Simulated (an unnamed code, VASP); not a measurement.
# TiW (Ti-W stack, (111) layers) in two plane-wave programs, part 2 of 2

Wanted: the spread between two codes on one cell, functional and k mesh. Of the first pair: The structure shown is the start of the unnamed-code relaxation below; VASP solves that cell, so the two are compared at the walk's first step.

VASP 6.6.1 and the unnamed code.

So far. Step 3 (VASP: single point, LDA, start cell, pair 1): The run ends at a pressure of -2.86 GPa, with forces up to 0.22 eV/Å.

## 7. VASP: single point, LDA, relaxed cell, pair 2

Level of this step: LDA; plane waves and PAW (Ti_sv, W) (VASP).

The same cell, functional (in two slightly different forms), mesh and smearing now go to VASP, with its own data sets.

File INCAR:

```
SYSTEM = TiW
PREC = Accurate
ENCUT = 520
EDIFF = 1E-06
NELM = 120
ISMEAR = 0
SIGMA = 0.1
LREAL = .FALSE.
ALGO = Normal
GGA = CA
NBANDS = 15
LASPH = .TRUE.
LORBIT = 11
LWAVE = .FALSE.
LCHARG = .FALSE.
ISIF = 2
LDIPOL = .TRUE.
IDIPOL = 3
DIPOL = 0.5 0.5 0.234
LVHAR = .TRUE.
GGA_COMPAT = .FALSE.
NELMDL = -8
```

File POSCAR:

```
TiW
1.0
    2.6608343335      0.0000000000      0.0000000000
   -1.3304171667      2.3043501280      0.0000000000
    0.0000000000      0.0000000000     28.3972661742
Ti W
1 1
Direct
    0.0000000000      0.0000000000      0.1919723695
    0.3333333333      0.6666666667      0.2763343301
```

File KPOINTS:

```
Automatic mesh
0
Gamma
12 12 1
0 0 0
```

The projector-augmented-wave data sets are Ti_sv and W (LDA family, release 64).

Launch:

```sh
$ mpirun -np 1 vasp_std
```

Numbers of over 12 decimals in the logs are rounded to 6 here.

Output:

```text
[... set-up lines as in an earlier step ...]
 entering main loop
       N       E                     dE             d eps       ncg     rms          rms(c)
DAV:   1     0.999985660025E+02    0.99999E+02   -0.90781E+03   722   0.959E+02
DAV:   2    -0.683100096774E+01   -0.10683E+03   -0.10162E+03   758   0.237E+02
DAV:   3    -0.214111116543E+02   -0.14580E+02   -0.13659E+02  1062   0.726E+01
DAV:   4    -0.221389762937E+02   -0.72786E+00   -0.72286E+00   745   0.173E+01
[...]
DAV:  28    -0.202508390008E+02   -0.13441E-05   -0.11135E-07   313   0.226E-03    0.391E-04
DAV:  29    -0.202508411205E+02   -0.21197E-05   -0.11935E-07   419   0.115E-03    0.377E-04
DAV:  30    -0.202508412227E+02   -0.10218E-06   -0.86685E-09   285   0.568E-04
   1 F= -.20250841E+02 E0= -.20236379E+02  d E =-.289252E-01
```

From OUTCAR (step 7):

```text
  Total       -0.2691837     -0.2691837     -0.0566804     -0.0000000      0.0000000      0.0000000
  in kB       -2.4769460     -2.4769460     -0.5215556     -0.0000000      0.0000000      0.0000000
  external PRESSURE =      -1.8251492 kB  Pullay stress =       0.0000000 kB

 POSITION                                       TOTAL-FORCE (eV/Angst)
 -----------------------------------------------------------------------------------
      0.00000      0.00000      5.45149        -0.000000      0.000000      0.018656
     -0.00000      1.53623      7.84714         0.000000     -0.000000     -0.018656
 -----------------------------------------------------------------------------------
    total drift:                                0.000000     -0.000000     -0.000290

  FREE ENERGIE OF THE ION-ELECTRON SYSTEM (eV)
  ---------------------------------------------------
  free  energy   TOTEN  =       -20.2508412227 eV

  energy  without entropy=      -20.2219159885  energy(sigma->0) =      -20.23637861

[... 1 part as in an earlier step ...]

[... 2 further parts left out ...]
[key lines of the parts left out:]
E-fermi :  -2.5954
```

The run ends at a pressure of -0.18 GPa, with forces up to 0.019 eV/Å.

## 8. Differences

What differs besides the data sets and the points named for the pairs above, as far as they apply: the data sets hold 26 valence electrons in the unnamed code (on its PAW soft_1 files) and 18 in VASP. Total energies have different zeros and are not compared.

The largest component of a force difference here is 19 meV/Å. Where the cell holds vacuum, a pressure given here is an average over it and none of the material.

## 9. The unnamed code: relaxation, LDA

This run makes the geometry at which the two programs are then compared.

The structure compared here is the end of the unnamed-code relaxation.

File input.yaml:

```yaml
crystal:
  lattice:
    - [2.6608343335, 0.0, 0.0]
    - [-1.3304171667, 2.304350128, 0.0]
    - [0.0, 0.0, 28.3972661742]
  atoms:
    - { symbol: Ti, position: [0.0, 0.0, 0.1919723695] }
    - { symbol: W, position: [0.3333333333, 0.6666666667, 0.2763343301] }
  periodic: [true, true, false]
kpoints:
  mp_grid: { grid: [12, 12, 1] }
hamiltonian:
  xc: lda
  pseudopotentials: { kind: paw, paw: { folder: soft_1 }, xc_functional: pbe }
scf:
  occupations: { method: methfessel_paxton, width: 0.2 }
output:
  forces: true
  stress: true
  eigenvalues: true
  write_density: true
  write_potential: true
  elf: true
  volumetric_format: npy
relax:
  adjacent_minimum: "off"
  f_tol: 0.001
  max_steps: 60
  cell: { stress_2d_tol: 0.002 }
```

Launch:

```sh
$ dft run input.yaml --threads 4 --pin off --max-ram 12288MiB --backend cpu --events-out ev --progress --plain --runs-dir out
```

Output:

```text
[...]
Crystal: 2 atoms, lattice volume = 174.118 Å³
Basis set: ecut = 420 eV, 3461 PW (Γ)
Bands: 17, of which v1, the nominal top of the filled ones, is band 13 counted from 1 (12 counted from 0)
Symmetry: 6 space group operations
[...]
k-points: 19 of 144 (time reversal used)
[...]
k-point 18: bands = [... 9 lower, -7.1905, -6.4331, -6.1100, -6.0991, -4.9618, -4.9409, -3.3343, -2.0876]
--- Relaxed structure (4 steps of the walk, 3 accepted, 1 SCFs on fresh bases) ---
[...]
cell:  # Å, volume = 174.0900 Å³
    - [2.660623, -2.886518581530621e-11, 0]
    - [-1.330311, 2.304167, 0]
    - [0, 0, 28.3972661742]
  atoms:
    - { symbol: Ti, position: [0, -2.7755575615628914e-17, 0.191979] }
    - { symbol: W, position: [0.333333, 0.666667, 0.276328] }
[key lines of the parts left out:]
SCF converged after 11 iterations
Free energy (F): -12578.490367 eV
Fermi energy:    -5.106030 eV
P = ½ c Tr σ = -0.0003 N/m
```

Elapsed: 10 s, on 4 threads of Arm Neoverse V2, shared host; peak memory 0.51 GiB.

## 10. VASP: single point, LDA, relaxed cell, pair 3

The same cell, functional (in two slightly different forms), mesh and smearing now go to VASP, with its own data sets.

Edit INCAR of step 7 so:

```diff
@@ -5,4 +5,4 @@
 NELM = 120
-ISMEAR = 0
-SIGMA = 0.1
+ISMEAR = 1
+SIGMA = 0.2
 LREAL = .FALSE.
```

File POSCAR:

```
TiW
1.0
    2.6606225628      0.0000000000      0.0000000000
   -1.3303112814      2.3041667293      0.0000000000
    0.0000000000      0.0000000000     28.3972661742
Ti W
1 1
Direct
    0.0000000000      0.0000000000      0.1919791599
    0.3333333333      0.6666666667      0.2763275397
```

KPOINTS is that of step 7.

Launch:

```sh
$ mpirun -np 1 vasp_std
```

Output:

```text
[... set-up lines as in an earlier step ...]
 entering main loop
       N       E                     dE             d eps       ncg     rms          rms(c)
DAV:   1     0.973996673498E+02    0.97400E+02   -0.90645E+03   730   0.954E+02
DAV:   2    -0.779351745594E+01   -0.10519E+03   -0.99278E+02   764   0.232E+02
DAV:   3    -0.214783881597E+02   -0.13685E+02   -0.13149E+02  1047   0.717E+01
DAV:   4    -0.221424356463E+02   -0.66405E+00   -0.66051E+00   747   0.164E+01
[...]
DAV:  28    -0.202447905511E+02   -0.19292E-05   -0.10584E-07   362   0.186E-03    0.446E-04
DAV:  29    -0.202447916926E+02   -0.11414E-05   -0.53853E-08   419   0.776E-04    0.433E-04
DAV:  30    -0.202447918272E+02   -0.13460E-06   -0.10731E-08   285   0.582E-04
   1 F= -.20244792E+02 E0= -.20237197E+02  d E =-.227855E-01
```

Hardware: 1 MPI rank of AMD EPYC 7R13 (Zen 3), shared host.

From OUTCAR (step 10):

```text
  Total       -0.2694444     -0.2694444     -0.0572445      0.0000000      0.0000000      0.0000000
  in kB       -2.4797390     -2.4797390     -0.5268301      0.0000000      0.0000000      0.0000000
  external PRESSURE =      -1.8287694 kB  Pullay stress =       0.0000000 kB

 POSITION                                       TOTAL-FORCE (eV/Angst)
 -----------------------------------------------------------------------------------
      0.00000      0.00000      5.45168         0.000000      0.000000      0.018838
     -0.00000      1.53611      7.84695        -0.000000     -0.000000     -0.018838
 -----------------------------------------------------------------------------------
    total drift:                                0.000000     -0.000000     -0.000290

  FREE ENERGIE OF THE ION-ELECTRON SYSTEM (eV)
  ---------------------------------------------------
  free  energy   TOTEN  =       -20.2447918272 eV

  energy  without entropy=      -20.2220062823  energy(sigma->0) =      -20.23719665

[... 1 part as in an earlier step ...]

[... 2 further parts left out ...]
[key lines of the parts left out:]
E-fermi :  -2.5994
```

The run ends at a pressure of -0.18 GPa, with forces up to 0.019 eV/Å.

## 11. Side by side

What differs besides the data sets and the points named for the pairs above, as far as they apply: the data sets hold 26 valence electrons in the unnamed code (on its PAW soft_1 files) and 18 in VASP. Total energies have different zeros and are not compared.

The largest component of a force difference here is 19 meV/Å. Where the cell holds vacuum, a pressure given here is an average over it and none of the material.

## 12. Summary of results

```
r.m.s. force difference (single point, LDA, start cell, pair 1)   : 23 meV/Å
r.m.s. force difference (single point, LDA, relaxed cell, pair 2) : 11 meV/Å
r.m.s. force difference (single point, LDA, relaxed cell, pair 3) : 11 meV/Å
```

What this shows: The r.m.s. force difference is 23 meV/Å (single point, LDA, start cell, pair 1), beyond the 12 meV/Å picked in this series as the mark of a large difference. The data sets hold unlike numbers of valence electrons (26 in the unnamed code and 18 in VASP), so part of the differences may come from the potentials. Single point, LDA, start cell, pair 1, VASP with the data sets Ti_sv and W_sv and a cutoff of 400 eV: r.m.s. force difference goes from 23 to 16 meV/Å. How closely two codes agree says nothing of how well the functional describes the real material.

[Lines on the potential files, build, host, timing and source positions are cut from VASP's logs without a mark.]

[Logs are printed without paths, hosts, clocks, repeated set-up lines and the standing remarks that a program may print on its own settings, such as how far it seeks lower states.]

[Hosts, paths, dates, database ids (printed as entryN), source tags and the programs' standing remarks are cut or masked in the printed files.]

[VASP runs that did not converge can be left out without a line of their own.]
